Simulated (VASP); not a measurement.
A 63-atom supercell of SiC (zinc blende) holds N on the C site with a neighbouring Si vacancy in charge state -1. It is relaxed twice in a fixed cell: once without spin polarisation (0 μB), and once spin-polarised with the total moment held at 2 μB. The numbers are results of PBE GGA, VASP's PBE PAW potentials (set 64) (plane waves; VASP), not measurements. Run with PREC = Normal, LREAL = Auto, ISYM = 0, NELECT = 254.0, EDIFF = 1E-5, 400 eV cut-off, 1×1×1 Γ-centred mesh, Gaussian smearing of 0.050 eV, potentials Si C N.

The cell is charged, with a uniform compensating background. The supercell is sampled at Γ alone, which is coarse: total energies, pressure and levels can be off, energies of defects by several tenths of an eV.

**Question.** Which spin state lies lower, and by how much?

**Answer.** The state with 2 μB lies lower, by 0.43 eV. The run without spin polarisation has no gap and fractional occupations at the Fermi level, so it isn't a true singlet, and the difference isn't a singlet–triplet splitting.

The cell is a supercell with a defect, built from SiC (zinc blende).
